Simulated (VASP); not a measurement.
```xyz
2
Lattice="3.3064 0.0000 0.0000 0.0000 3.3064 0.0000 0.0000 0.0000 3.3064" Properties=species:S:1:pos:R:3 pbc="T T T"
In     1.6532     1.6532     1.6532
Pd     0.0000     0.0000     0.0000
```

These are PBE GGA, VASP's PBE PAW potentials (set 64) (plane waves; VASP) values and carry that method's errors. Numerical set-up: 480 eV cut-off, 10×10×10 Γ-centred mesh, first-order Methfessel-Paxton smearing of 0.10 eV, potentials In_d Pd.

Each relaxation starts from this cell; other phases were not tried. The starting cell is not at zero pressure: it is already under 0.26 GPa in this set-up, so changes on relaxing under pressure are counted from there.

### Question
The cell is relaxed at 1 GPa. What happens?

### Answer
The volume per atom goes from 18.07 to 17.95 Å³ (-0.7 %), and the cell becomes a = 3.2988 Å, b = 3.2988 Å, c = 3.2988 Å, α = 90.00°, β = 90.00°, γ = 90.00°, space group Pm-3m.

Failed runs are left out, and for metals the shear rows, which the mesh's noise covers.

The compound is PdIn in the CsCl type structure. The electron count is odd and the run is not spin-polarised, which forces a metal.
